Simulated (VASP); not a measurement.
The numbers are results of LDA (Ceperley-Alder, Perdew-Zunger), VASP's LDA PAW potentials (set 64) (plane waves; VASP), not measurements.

Input for VASP

### KPOINTS
```
Automatic mesh
0
Gamma
1 1 1
0 0 0
```

POSCAR:
```
Be atom
1
   12.0000000000     0.0000000000     0.0000000000
    0.0000000000    12.5000000000     0.0000000000
    0.0000000000     0.0000000000    13.0000000000
Be
1
Direct
  0.0000000000   0.0000000000   0.0000000000
```

### INCAR
```
SYSTEM = Be atom
PREC = Normal
ENCUT = 520
EDIFF = 1E-6
NELM = 200
ALGO = All
LREAL = .FALSE.
LASPH = .TRUE.
ISMEAR = 0
SIGMA = 0.01
ISPIN = 2
MAGMOM = 0
LORBIT = 10
LWAVE = .FALSE.
LCHARG = .FALSE.
ISYM = 0
NUPDOWN = 0
```

POTCAR, in this order: Be (LDA.64 set). Program: vasp_gam. Read from the step before: WAVECAR.

Output of the run:

### OSZICAR
```
       N       E                     dE             d eps       ncg     rms           ort
SDA:   1     0.889517606207E-02    0.88952E-02    0.00000E+00     5   0.667E-08   0.000E+00
CGA:   2     0.889517385459E-02   -0.22075E-08   -0.22153E-08     5   0.590E-09  -0.186E-10
   1 F= 0.88951739E-02 E0= 0.88951739E-02  d E =-.177456E-12  mag=     0.0000
```

OUTCAR:
```
------------------------ aborting loop because EDIFF is reached ----------------------------------------
  FORCE on cell =-STRESS in cart. coord.  units (eV):
  Direction    XX          YY          ZZ          XY          YZ          ZX
  --------------------------------------------------------------------------------------
  Total       -0.0009775     -0.0005874     -0.0004340      0.0000000      0.0000000      0.0000000
  in kB       -0.0008031     -0.0004827     -0.0003566      0.0000000      0.0000000      0.0000000
  external PRESSURE =      -0.0005475 kB  Pullay stress =       0.0000000 kB
  volume of cell :     1950.00
      direct lattice vectors                 reciprocal lattice vectors
    12.000000000  0.000000000  0.000000000     0.083333333  0.000000000  0.000000000
     0.000000000 12.500000000  0.000000000     0.000000000  0.080000000  0.000000000
     0.000000000  0.000000000 13.000000000     0.000000000  0.000000000  0.076923077
 POSITION                                       TOTAL-FORCE (eV/Angst)
 -----------------------------------------------------------------------------------
      0.00000      0.00000      0.00000        -0.000000     -0.000000      0.000001
 -----------------------------------------------------------------------------------
    total drift:                               -0.000000     -0.000000      0.000001
  FREE ENERGIE OF THE ION-ELECTRON SYSTEM (eV)
  ---------------------------------------------------
  free  energy   TOTEN  =         0.0088951739 eV

  energy  without entropy=        0.0088951739  energy(sigma->0) =        0.00889517

 total charge

# of ion       s       p       d       tot
------------------------------------------
    1        0.665   0.000   0.000   0.665

 magnetization (x)

# of ion       s       p       d       tot
------------------------------------------
    1       -0.000  -0.000   0.000  -0.000
```
(Selected blocks of OUTCAR.)

OUTCAR:
```
 val. band max:       -5.5385944680   @ k =   0.0000   0.0000   0.0000

 cond. band min:      -2.0375376049   @ k =   0.0000   0.0000   0.0000


 Fermi energy:        -5.4894137040

 spin component 1

 k-point     1 :       0.0000    0.0000    0.0000
  band No.  band energies     occupation
      1      -5.5386      1.00000
      2      -2.0375      0.00000
      3      -2.0370      0.00000
      4      -2.0361      0.00000
      5      -0.1498      0.00000

 Fermi energy:        -5.4894137040

 spin component 2

 k-point     1 :       0.0000    0.0000    0.0000
  band No.  band energies     occupation
      1      -5.5386      1.00000
      2      -2.0375      0.00000
      3      -2.0370      0.00000
      4      -2.0361      0.00000
      5      -0.1498      0.00000
```

The atom is in its closed-shell 2s² singlet ground state.

The cell is a free atom in a box.
